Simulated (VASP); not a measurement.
# A VASP study of SiSnGe (optB86b-vdW): structure first, properties next

What structure does SiSnGe take at this level, and what are its properties? The steps: rough relaxation of the start cell, relaxing cell and atoms (optB86b-vdW), second relaxation, density, ELF and potential (optB86b-vdW), bands along the symmetry lines (optB86b-vdW), density of states (optB86b-vdW), zone-centre phonons (optB86b-vdW), band structure (optB86b-vdW + SOC), total and projected DOS (optB86b-vdW), changed input and self-consistent run (optB86b-vdW), changed input. The cell is invented: it takes the structure of a Materials Project entry for SrSiGe (space group 187 there), with some of its atoms replaced by other elements, volume scaled by an estimate. It may not be a known or stable phase.

Calculated with VASP 6.6.1; optB86b-vdW; plane waves and PAW (Sn_d, Ge_d, Si), in the first sound run; inputs show where later runs differ.

Most raw output is cut from this account.

### Step 1. Starting point

Before any relaxation, the start is as follows. Symmetry: P-6m2, No. 187, hexagonal system. The conventional cell has a = 4.307 Å, b = 4.307 Å, c = 4.503 Å, α = 90.00°, β = 90.00°, γ = 120.00°. Sn has 6 Ge at 3.35 Å and 6 Si at 3.35 Å nearest. Nearest to Ge lie 3 Si at 2.49 Å and 6 Sn at 3.35 Å. Si has 3 Ge at 2.49 Å nearest. It derives from SrSiGe. it takes the structure of a Materials Project entry for SrSiGe (space group 187 there), with some of its atoms replaced by other elements, volume scaled by an estimate. Farther neighbours are not listed.

As a file:

```cif
data_structure
_symmetry_space_group_name_H-M 'P 1'
_symmetry_Int_Tables_number 1
_cell_length_a 4.3070
_cell_length_b 4.3070
_cell_length_c 4.5030
_cell_angle_alpha 90.000
_cell_angle_beta 90.000
_cell_angle_gamma 120.000
_cell_volume 72.34
loop_
_atom_site_label
_atom_site_type_symbol
_atom_site_fract_x
_atom_site_fract_y
_atom_site_fract_z
_atom_site_occupancy
Sn1 Sn 0.66667 0.33333 0.00000 1
Ge2 Ge 0.00000 0.00000 0.50000 1
Si3 Si 0.33333 0.66667 0.50000 1
```

### Step 2. Rough relaxation of the start cell

The start is only an estimate, so a cheap relaxation brings it near a minimum before any careful run. optB86b-vdW pairs nonlocal correlation with a less repulsive exchange of B86b form. LUSE_VDW switches on a nonlocal correlation term for dispersion.

The input, INCAR:

```
SYSTEM = SiSnGe
PREC = Normal
ENCUT = 410
EDIFF = 1E-05
NELM = 60
ISMEAR = 0
SIGMA = 0.05
LREAL = .FALSE.
ALGO = Fast
GGA = MK
AGGAC = 0
LUSE_VDW = .TRUE.
PARAM1 = 0.1234
PARAM2 = 1
LASPH = .TRUE.
NBANDS = 22
LORBIT = 11
LWAVE = .FALSE.
LCHARG = .FALSE.
IBRION = 2
NSW = 40
ISIF = 3
EDIFFG = -0.04
```

The input, POSCAR:

```
SiSnGe
1.0
    4.3069660000      0.0000000000      0.0000000000
   -2.1534830000      3.7299420000      0.0000000000
    0.0000000000      0.0000000000      4.5030370000
Sn Ge Si
1 1 1
Direct
    0.6666666700      0.3333333300      0.0000000000
    0.0000000000      0.0000000000      0.5000000000
    0.3333333300      0.6666666700      0.5000000000
```

The input, KPOINTS:

```
Automatic mesh
0
Gamma
5 5 4
0 0 0
```

PAW data sets: Sn_d, Ge_d and Si (PBE family, release 64).

Launch:

```bash
> mpirun -np 1 vasp_std
```

Elapsed: 4.6 min, on 1 MPI rank of AMD EPYC 7R43, shared host; peak memory 0.24 GiB.

The k-mesh is coarse for a metal. This relaxation is a rough one on cheap settings, only to bring the start near its minimum. The PAW data sets were made with PBE, which is usual practice but a small mismatch for other functionals. The run keeps the 12 symmetry operations of its start, so it cannot find a distortion of lower symmetry.

Relaxation path:

```csv
step,energy less that of the first step (eV),largest force (eV/Å),pressure (GPa),volume (Å³)
1,0.0000,0.0000,-2.85,72.34
2,-0.0534,0.0000,-0.35,67.93
3,-0.0565,0.0000,0.52,66.73
4,-0.0565,0.0000,0.10,66.95
5,-0.0669,0.0000,1.16,66.51
6,-0.0669,0.0000,1.25,66.50
7,-0.0721,0.0000,-0.10,68.03
8,-0.0724,0.0000,0.15,67.71
9,-0.0724,0.0000,0.21,67.69
10,-0.0726,0.0000,0.09,67.84
```

```csv
"conventional cell, symmetrised",before,after,change
a (Å),4.307,4.152,-3.6 %
b (Å),4.307,4.152,-3.6 %
c (Å),4.503,4.545,+0.9 %
volume (Å³/atom),24.11,22.61,-6.2 %
```

The relaxed structure:

```xyz
3
Lattice="4.1516 0.0000 0.0000 -2.0758 3.5954 0.0000 0.0000 0.0000 4.5451" Properties=species:S:1:pos:R:3 pbc="T T T"
Sn    2.0758    1.1985    0.0000
Ge    0.0000    0.0000    2.2725
Si    0.0000    2.3969    2.2725
```

Numbers from this step:

* electrons: 32
* bands: 22
* irreducible k-points: 15
* symmetry operations: 12
* free energy (TOTEN): -5.066 eV
* energy at zero smearing: -5.064 eV
* Fermi energy: 7.217 eV
* pressure: 0.08686 GPa
* metallic: yes
* SCF cycles over all ionic steps: 76

It ends with forces that vanish by symmetry and a pressure of 0.09 GPa.

### Step 3. Relaxing cell and atoms (optB86b-vdW)

Properties are meant for the cell that this level of theory prefers, so cell and atoms are relaxed first (ISIF = 3) until forces and stress are small; EDIFFG sets the threshold.

The input, INCAR:

```
SYSTEM = SiSnGe
PREC = Accurate
ENCUT = 410
EDIFF = 1E-06
NELM = 100
ISMEAR = 0
SIGMA = 0.05
LREAL = .FALSE.
ALGO = Normal
GGA = MK
AGGAC = 0
LUSE_VDW = .TRUE.
PARAM1 = 0.1234
PARAM2 = 1
LASPH = .TRUE.
NBANDS = 22
LORBIT = 11
LWAVE = .FALSE.
LCHARG = .FALSE.
IBRION = 2
NSW = 60
ISIF = 3
EDIFFG = -0.01
```

The input, POSCAR:

```
SiSnGe
1.0
    4.1515718391      0.0000000000      0.0000000000
   -2.0757859196      3.5953667058      0.0000000000
    0.0000000000      0.0000000000      4.5450825020
Sn Ge Si
1 1 1
Direct
    0.6666666700      0.3333333300      0.0000000000
    0.0000000000      0.0000000000      0.5000000000
    0.3333333300      0.6666666700      0.5000000000
```

The input, KPOINTS:

```
Automatic mesh
0
Gamma
6 6 5
0 0 0
```

Launch:

```bash
> mpirun -np 1 vasp_std
```

Run time: 11 min. Hardware: 1 MPI rank; peak memory 0.34 GiB.

After so large a change of volume the plane waves of the start cell no longer fit, so the final stress carries a basis-set error.

Relaxation path:

```csv
step,energy less that of the first step (eV),largest force (eV/Å),pressure (GPa),volume (Å³)
1,0.0000,0.0000,0.72,67.84
2,-0.0076,0.0000,-0.14,68.84
3,-0.0088,0.0000,-0.69,69.44
4,-0.0158,0.0000,-0.56,69.18
5,-0.0699,0.0000,-0.51,68.31
6,-0.1192,0.0000,-0.44,66.24
7,-0.1312,0.0000,1.59,60.68
8,10.8142,0.0000,117.60,43.32
9,-0.1357,0.0000,1.82,60.44
10,-0.1365,0.0000,2.25,59.98
11,-0.1322,0.0000,-2.18,64.47
12,-0.1501,0.0000,0.05,61.99
```

```csv
cell as run,before,after,change
a (Å),4.152,4.683,+12.8 %
b (Å),4.152,4.683,+12.8 %
c (Å),4.545,3.264,-28.2 %
volume (Å³/atom),22.61,20.66,-8.6 %
```

The relaxed structure:

```cif
data_structure
_symmetry_space_group_name_H-M 'P 1'
_symmetry_Int_Tables_number 1
_cell_length_a 4.6828
_cell_length_b 4.6828
_cell_length_c 3.2642
_cell_angle_alpha 90.000
_cell_angle_beta 90.000
_cell_angle_gamma 120.000
_cell_volume 61.99
loop_
_atom_site_label
_atom_site_type_symbol
_atom_site_fract_x
_atom_site_fract_y
_atom_site_fract_z
_atom_site_occupancy
Sn1 Sn 0.66667 0.33333 0.00000 1
Ge2 Ge 0.00000 0.00000 0.50000 1
Si3 Si 0.33333 0.66667 0.50000 1
```

This step gave:

- irreducible k-points: 21
- free energy (TOTEN): -5.043 eV
- energy at zero smearing: -5.042 eV
- Fermi energy: 7.744 eV
- pressure: 0.05117 GPa
- SCF cycles over all ionic steps: 104

It ends with forces that vanish by symmetry and a pressure of 0.05 GPa.

### Step 4. Second relaxation

The basis stayed that of the start cell while the cell moved. A rerun from the cell reached resets it; the error of the finite cutoff stays. The mesh changes with the cell too.

INCAR is that of step 3.

The input, POSCAR:

```
SiSnGe
1.0
    4.6828230043      0.0000000000      0.0000000000
   -2.3414115022      4.0554437214      0.0000000000
    0.0000000000      0.0000000000      3.2641838224
Sn Ge Si
1 1 1
Direct
    0.6666666700      0.3333333300      0.0000000000
    0.0000000000      0.0000000000      0.5000000000
    0.3333333300      0.6666666700      0.5000000000
```

The input, KPOINTS:

```
Automatic mesh
0
Gamma
6 6 7
0 0 0
```

Launch:

```bash
> mpirun -np 1 vasp_std
```

Elapsed: 6.7 min, on 1 MPI rank; peak memory 0.33 GiB.

The steps of the relaxation:

```csv
step,energy less that of the first step (eV),largest force (eV/Å),pressure (GPa),volume (Å³)
1,0.0000,0.0000,0.24,61.99
2,-0.0112,0.0000,-0.03,62.26
3,-0.0248,0.0000,-0.63,63.00
4,-0.0247,0.0000,-0.57,62.95
5,-0.0248,0.0000,-0.61,62.98
6,-0.0240,0.0000,0.56,61.94
7,-0.0258,0.0000,-0.11,62.54
8,-0.0260,0.0000,0.06,62.39
9,-0.0260,0.0000,-0.03,62.42
```

```csv
"conventional cell, symmetrised",before,after,change
a (Å),4.683,4.595,-1.9 %
b (Å),4.683,4.595,-1.9 %
c (Å),3.264,3.414,+4.6 %
volume (Å³/atom),20.66,20.81,+0.7 %
```

Final coordinates:

```
Sn Ge Si
1.0
     4.59464    0.00000    0.00000
    -2.29732    3.97908    0.00000
     0.00000    0.00000    3.41399
Sn Ge Si
1 1 1
Direct
  0.66667 0.33333 0.00000
  0.00000 0.00000 0.50000
  0.33333 0.66667 0.50000
```

Numbers from this step:

```yaml
irreducible_k_points: 28
free_energy_toten: -5.072 eV
energy_at_zero_smearing: -5.072 eV
fermi_energy: 7.678 eV
pressure: -0.03369 GPa
scf_cycles_over_all_ionic_steps: 60
```

It ends with forces that vanish by symmetry and a pressure of -0.03 GPa.

### Step 5. Density, ELF and potential (optB86b-vdW)

The relaxed cell gets a fresh self-consistent run, on a basis set for its own volume, to fix the density and to check the remaining stress.

Edit INCAR of step 4 so:

```diff
@@ -18,6 +18,5 @@
 LWAVE = .FALSE.
-LCHARG = .FALSE.
-IBRION = 2
-NSW = 60
-ISIF = 3
-EDIFFG = -0.01
+LCHARG = .TRUE.
+ISIF = 2
+LELF = .TRUE.
+LVHAR = .TRUE.
```

The input, POSCAR:

```
SiSnGe
1.0
    4.5946423539      0.0000000000      0.0000000000
   -2.2973211770      3.9790770359      0.0000000000
    0.0000000000      0.0000000000      3.4139887757
Sn Ge Si
1 1 1
Direct
    0.6666666700      0.3333333300      0.0000000000
    0.0000000000      0.0000000000      0.5000000000
    0.3333333300      0.6666666700      0.5000000000
```

KPOINTS is that of step 4.

Launch:

```bash
> mpirun -np 1 vasp_std
```

Wall time 52 s (1 MPI rank); peak memory 0.29 GiB.

Numbers from this step:

- SCF cycles: 12
- free energy (TOTEN): -5.073 eV
- pressure: -0.02084 GPa

Valence electrons inside each PAW sphere by angular momentum. Sphere charges, by row:

```csv
atom,s (e),p (e),d (e),tot (e)
Sn1,1.298,0.868,10,12.17
Ge2,1.249,0.977,10.03,12.25
Si3,0.868,0.679,0,1.547
```

ELF in the ab plane at fractional z = 0.500, with atoms of Ge and Si within 0.2 Å of it. It is the smooth field of the valence electrons, not physical close to the nuclei.

Values, 14 rows by 14 columns, each cell a mean:
```
0.25 0.37 0.51 0.53 0.55 0.58 0.61 0.61 0.57 0.54 0.51 0.51 0.32 0.23
0.40 0.51 0.56 0.66 0.72 0.71 0.70 0.73 0.72 0.63 0.54 0.51 0.39 0.31
0.49 0.55 0.67 0.78 0.74 0.58 0.62 0.76 0.77 0.65 0.53 0.49 0.48 0.47
0.47 0.60 0.76 0.72 0.45 0.28 0.53 0.76 0.73 0.56 0.45 0.41 0.41 0.41
0.44 0.64 0.73 0.51 0.24 0.25 0.57 0.73 0.60 0.39 0.32 0.30 0.30 0.32
0.46 0.66 0.67 0.48 0.38 0.50 0.67 0.63 0.40 0.24 0.20 0.19 0.20 0.25
0.48 0.67 0.73 0.71 0.71 0.71 0.62 0.42 0.24 0.19 0.19 0.19 0.19 0.26
0.46 0.65 0.77 0.79 0.75 0.62 0.41 0.26 0.20 0.21 0.22 0.21 0.20 0.26
0.43 0.60 0.70 0.68 0.57 0.39 0.24 0.20 0.22 0.24 0.24 0.21 0.20 0.25
0.46 0.55 0.58 0.54 0.43 0.27 0.19 0.20 0.23 0.24 0.23 0.19 0.20 0.29
0.48 0.52 0.52 0.47 0.39 0.25 0.18 0.20 0.22 0.22 0.19 0.19 0.27 0.39
0.44 0.42 0.47 0.46 0.38 0.25 0.18 0.19 0.20 0.19 0.19 0.28 0.40 0.47
0.25 0.24 0.40 0.46 0.38 0.26 0.22 0.23 0.23 0.22 0.28 0.40 0.45 0.35
0.41 0.25 0.43 0.47 0.41 0.34 0.35 0.36 0.35 0.35 0.42 0.47 0.39 0.25
```
Columns run along a (4.6 Å), rows up along b (4.6 Å). Atoms in or near the plane, at fractional coordinates: Ge at (0.00, 0.00), Si at (0.33, 0.67).

Valence density in the ab plane at fractional z = 0.500, with atoms of Ge and Si within 0.2 Å of it. It is the smooth field of the valence electrons, not physical close to the nuclei.

Values in e/Å³, 14 rows by 14 columns, each cell a mean:
```
12  5  1  0  0  0  0  0  0  0  0  1  6 13
 4  1  0  0  0  0  0  0  0  0  0  1  4  6
 1  0  0  0  0  0  0  0  0  0  0  1  1  1
 0  0  0  0  0  0  0  0  0  0  0  0  0  0
 0  0  0  0  0  0  0  0  0  0  0  0  0  0
 0  0  0  0  0  0  0  0  0  0  0  0  0  0
 0  0  0  0  0  0  0  0  0  0  0  0  0  0
 0  0  0  0  0  0  0  0  0  0  0  0  0  0
 0  0  0  0  0  0  0  0  0  0  0  0  0  0
 0  0  0  0  0  0  0  0  0  0  0  0  0  0
 0  1  1  0  0  0  0  0  0  0  0  0  0  0
 3  4  2  1  0  0  0  0  0  0  0  0  0  1
11  9  4  1  0  0  0  0  0  0  0  0  1  5
17 11  3  0  0  0  0  0  0  0  0  1  4 12
```
Columns run along a (4.6 Å), rows up along b (4.6 Å). Atoms in or near the plane, at fractional coordinates: Ge at (0.00, 0.00), Si at (0.33, 0.67).

Electrostatic potential energy in the ab plane at fractional z = 0.500, with atoms of Ge and Si within 0.2 Å of it. With pseudopotentials it is smooth inside the atoms' cores, unlike the true potential.

Ten even steps from '0' (-80 eV) to '9' (2 eV), each cell a mean:
```
34799999999642
57998778999644
89985236899766
99840016999999
99710027999999
98500169999999
98644799999999
99888999999999
99999999999999
99999999999999
87899999999999
55589999999997
33579999999974
23589999999853
```
Columns run along a (4.6 Å; values clipped at the 3rd and 97th percentile), rows up along b (4.6 Å). Atoms in or near the plane, at fractional coordinates: Ge at (0.00, 0.00), Si at (0.33, 0.67).

In this run the pressure is -0.02 GPa, small enough to go on.

### Step 6. Bands along the symmetry lines (optB86b-vdW)

The mesh alone shows little of the dispersion and can miss band extrema, so KPOINTS_OPT adds a path through the symmetry points after the self-consistent cycle.

Edit INCAR of step 5 so:

```diff
@@ -15,8 +15,5 @@
 LASPH = .TRUE.
-NBANDS = 22
+NBANDS = 29
 LORBIT = 11
 LWAVE = .FALSE.
-LCHARG = .TRUE.
-ISIF = 2
-LELF = .TRUE.
-LVHAR = .TRUE.
+LCHARG = .FALSE.
```

POSCAR is that of step 5.

KPOINTS is that of step 5.

The input, KPOINTS_OPT:

```
Line mode
16
Line-mode
Reciprocal
  0.00000000   0.00000000   0.00000000 GAMMA
  0.50000000   0.00000000   0.00000000 M

  0.50000000   0.00000000   0.00000000 M
  0.33333333   0.33333333   0.00000000 K

  0.33333333   0.33333333   0.00000000 K
  0.00000000   0.00000000   0.00000000 GAMMA

  0.00000000   0.00000000   0.00000000 GAMMA
  0.00000000   0.00000000   0.50000000 A

  0.00000000   0.00000000   0.50000000 A
  0.50000000   0.00000000   0.50000000 L

  0.50000000   0.00000000   0.50000000 L
  0.33333333   0.33333333   0.50000000 H

  0.33333333   0.33333333   0.50000000 H
  0.00000000   0.00000000   0.50000000 A

  0.50000000   0.00000000   0.50000000 L
  0.50000000   0.00000000   0.00000000 M

  0.33333333   0.33333333   0.00000000 K
  0.33333333   0.33333333   0.50000000 H
```

Launch:

```bash
> mpirun -np 1 vasp_std
```

Wall time 2.8 min (1 MPI rank); peak memory 0.31 GiB.

Spin-orbit coupling is off here; with elements this heavy it splits and shifts levels by tenths of an eV or more.

This step gave:

```yaml
bands: 29
pressure: 0.002772 GPa
```

Electronic bands along the path, in eV, zero at the Fermi level; # counts the bands kept:

```csv
point,#3,#4,#5,#6,#7,#8,#9,#10
Γ,-3.73,-2.64,-2.64,-2.02,-2.02,-0.09,3.97,5.97
0.47 of the way,-5.14,-4.07,-0.92,0.35,0.44,1.59,4.78,4.79
M,-5.74,-4.76,2.07,2.38,2.45,3.16,3.91,4.43
0.47 of the way,-7.31,-2.89,1.41,2.13,2.21,2.61,4.15,4.53
K,-8.97,-0.47,0.17,0.58,2.66,2.78,3.79,4.50
0.47 of the way,-6.85,-2.29,-1.85,0.83,2.24,2.59,4.32,5.40
Γ,-3.73,-2.64,-2.64,-2.02,-2.02,-0.09,3.97,5.97
0.47 of the way,-3.54,-2.24,-2.24,-1.44,-1.25,-1.25,3.46,4.60
A,-2.52,-1.61,-1.61,0.39,0.56,0.94,1.33,1.33
0.53 of the way,-5.36,-2.69,-2.29,-1.96,-0.22,0.48,1.76,3.31
L,-6.40,-4.65,-2.66,-2.63,-0.71,0.04,4.72,5.70
0.47 of the way,-6.29,-4.47,-4.42,-2.32,-0.46,1.98,3.79,4.35
H,-6.08,-5.35,-3.89,-3.78,1.92,2.46,2.97,4.38
0.47 of the way,-5.62,-3.70,-2.84,-1.69,0.02,0.67,2.15,3.66
A,-2.52,-1.61,-1.61,0.39,0.56,0.94,1.33,1.33
jump to L,-6.40,-4.65,-2.66,-2.63,-0.71,0.04,4.72,5.70
0.47 of the way,-5.36,-3.92,-2.36,-1.85,1.71,2.21,4.19,4.60
M,-5.74,-4.76,2.07,2.38,2.45,3.16,3.91,4.43
jump to K,-8.97,-0.47,0.17,0.58,2.66,2.78,3.79,4.50
0.47 of the way,-8.31,-1.77,-1.21,-1.03,1.07,1.33,1.68,6.42
H,-6.08,-5.35,-3.89,-3.78,1.92,2.46,2.97,4.38
```

Of the projections kept (Sn, Ge, Si), the largest for each band there; the rest of the weight can lie on other orbitals:

```csv
point,#3,#4,#5,#6,#7,#8,#9,#10
Γ,Si 0.53,Ge 0.61,Ge 0.61,Sn 0.67,Sn 0.67,Ge 0.38,Sn 0.55,Ge 0.53
M,Sn 0.42,Ge 0.40,Ge 0.49,Ge 0.39,Sn 0.46,Sn 0.58,Sn 0.62,Ge 0.55
K,Si 0.73,Sn 0.37,Sn 0.40,Sn 0.36,Si 0.91,Ge 0.95,Sn 0.94,Sn 0.51
Γ,Si 0.53,Ge 0.61,Ge 0.61,Sn 0.67,Sn 0.67,Ge 0.38,Sn 0.55,Ge 0.53
A,Ge 0.54,Ge 0.61,Ge 0.61,Sn 0.75,Sn 0.65,Ge 0.65,Sn 0.98,Sn 0.98
L,Sn 0.95,Sn 0.43,Ge 0.55,Sn 0.43,Ge 0.39,Sn 0.92,Si 0.41,Ge 0.60
```

There is no gap at this level.

### Step 7. Density of states (optB86b-vdW)

A density of states needs more k-points than a total energy; ISMEAR = -5 takes tetrahedra, and LORBIT projects the states on the PAW spheres. The mesh is finer than in the run before.

Edit INCAR of step 6 so:

```diff
@@ -5,3 +5,3 @@
 NELM = 100
-ISMEAR = 0
+ISMEAR = -5
 SIGMA = 0.05
@@ -19 +19,2 @@
 LCHARG = .FALSE.
+NEDOS = 2001
```

POSCAR is that of step 6.

The input, KPOINTS:

```
Automatic mesh
0
Gamma
8 8 10
0 0 0
```

Launch:

```bash
> mpirun -np 1 vasp_std
```

It took 1.7 min on 1 MPI rank; peak memory 0.34 GiB.

With tetrahedra the forces and stress of a metal are not exact derivatives of the energy.

Numbers from this step:

| Quantity | Value |
| --- | --- |
| SCF cycles | 14 |
| irreducible k-points | 60 |
| free energy (TOTEN) | -5.072 eV |
| Fermi energy | 7.759 eV |
| pressure | 0.4407 GPa |
| DOS at the Fermi level | 1.644 states/eV/cell |

The density of states has structure finer than the step of the table below, so its rows give means over 1 eV, whole bins alone (the curve runs from -12.0 to 8.00 eV). Peaks (eV: height): total 3.9: 1.95, 4.5: 3.14, 5.8: 2.53, 6.3: 2.11; Sn p 1.0: 0.349, 4.5: 0.465, 5.8: 0.471, 6.3: 0.363; Ge p 3.9: 0.271, 4.5: 0.475, 5.8: 0.356, 6.3: 0.336; Si p 3.9: 0.226, 4.5: 0.354, 5.8: 0.278, 6.3: 0.264; Sn s -10.5: 0.0897, -7.0: 0.412, -6.4: 0.395, -3.1: 0.100.

States under -12.0 eV and over 8.0 eV are left out. Table of density of states by energy, zero at the Fermi level; means over each step; values in states/eV/cell:

```csv
energy (eV),total,Sn p,Ge p,Si p,Sn s,Si s,Ge s
-11,0.601,0.0132,0.00646,0.00629,0.0731,0.0591,0.151
-10,0.743,0.0223,0.00914,0.0116,0.0553,0.0684,0.230
-9,0.782,0.0195,0.0246,0.0150,0.0876,0.0834,0.188
-8,0.743,0.0220,0.0373,0.0172,0.134,0.0887,0.0914
-7,1.17,0.0272,0.0553,0.0284,0.291,0.121,0.130
-6,1.18,0.0234,0.0477,0.0249,0.288,0.158,0.146
-5,0.474,0.0226,0.0306,0.0191,0.0593,0.0713,0.0565
-4,1.17,0.136,0.146,0.0979,0.0550,0.0453,0.0394
-3,1.32,0.136,0.186,0.129,0.0780,0.0286,0.0328
-2,1.38,0.162,0.174,0.123,0.0685,0.0452,0.0454
-1,1.42,0.181,0.172,0.132,0.0495,0.0502,0.0537
0,1.63,0.225,0.205,0.168,0.0466,0.0440,0.0486
1,1.62,0.277,0.203,0.156,0.0319,0.0399,0.0352
2,1.57,0.273,0.196,0.161,0.0306,0.0368,0.0367
3,1.51,0.244,0.203,0.166,0.0353,0.0369,0.0344
4,1.81,0.269,0.256,0.207,0.0388,0.0276,0.0249
5,1.88,0.302,0.287,0.219,0.0255,0.0230,0.0177
6,2.03,0.353,0.301,0.239,0.0137,0.0161,0.0129
7,1.30,0.173,0.168,0.135,0.00963,0.00927,0.00795
```

The finer mesh and the other smearing move the Fermi level by +0.08 eV from the 6×6×7 run, one measure of the sampling error in the zero of the bands above. Of the states within 0.3 eV of the Fermi level, the largest shares in the PAW spheres are Sn p 13 %, Ge p 13 % and Si p 10 %. The rest lies in smaller channels or between the spheres.

### Step 8. Zone-centre phonons (optB86b-vdW)

Zone-centre modes test whether the atoms sit at a minimum within this cell. IBRION = 6 takes the force constants from differences of forces between displaced cells, so the forces must be tight.

The input, INCAR:

```
SYSTEM = SiSnGe
PREC = Accurate
ENCUT = 410
EDIFF = 1E-08
NELM = 100
ISMEAR = 1
SIGMA = 0.2
LREAL = .FALSE.
ALGO = Normal
GGA = MK
AGGAC = 0
LUSE_VDW = .TRUE.
PARAM1 = 0.1234
PARAM2 = 1
LASPH = .TRUE.
NBANDS = 22
LORBIT = 11
LWAVE = .FALSE.
LCHARG = .FALSE.
IBRION = 6
NFREE = 2
POTIM = 0.015
ISIF = 2
NSW = 1
```

POSCAR is that of step 7.

The input, KPOINTS:

```
Automatic mesh
0
Gamma
10 10 11
0 0 0
```

Launch:

```bash
> mpirun -np 1 vasp_std
```

Wall time 26 min (1 MPI rank); peak memory 0.69 GiB.

The last energy, forces, stress and levels in OUTCAR belong to the last displaced cell, not to the cell of POSCAR.

Numbers from this step:

- bands: 22
- irreducible k-points: 84
- pressure of the cell: 0.3891 GPa
- largest force of the cell: 0 eV/Å

The modes at Γ (shares of kinetic energy by element, %):

```csv
mode,frequency (cm⁻¹),symmetry,Sn %,Ge %,Si %
1,-0.9,acoustic,53,35,12
2,-0.8,acoustic,53,34,13
3,-0.8,acoustic,53,34,13
4,40.0,A2'',2,39,59
5,86.3,E',47,39,14
6,86.3,E',47,39,14
7,100.1,A2'',45,26,29
8,213.2,E',0,27,73
9,213.2,E',0,27,73
```

Displacements in mode 4 (40.0 cm⁻¹), the largest set to 1:
```
Sn1  0.00  0.00 -0.08
Ge2  0.00  0.00  0.50
Si3  0.00  0.00 -1.00
```

Displacements in mode 6 (86.3 cm⁻¹), the largest set to 1:
```
Sn1  0.00  0.85  0.00
Ge2  0.00 -1.00  0.00
Si3  0.00 -0.96  0.00
```

The three acoustic modes lie within 0.9 cm⁻¹ of zero, and all others are real. By the characters of their eigenvectors the optical modes sort into (cm⁻¹) Raman active: E' 86, E' 213; infrared active: A2'' 40, E' 86, A2'' 100, E' 213.

[end of part 1 of 2]

[Lines on the potential files, build, host, timing and source positions are cut from VASP's logs without a mark.]

[Logs are printed without paths, hosts, clocks, repeated set-up lines and the standing remarks that a program may print on its own settings, such as how far it seeks lower states.]

[Hosts, paths, dates, database ids (printed as entryN), source tags and the programs' standing remarks are cut or masked in the printed files.]

[A measured line is paired with the nearest computed mode of its activity, which favours agreement.]

[In band tables of VASP the shares of atoms and orbitals are scaled to a sum of 1 inside the atoms' spheres.]
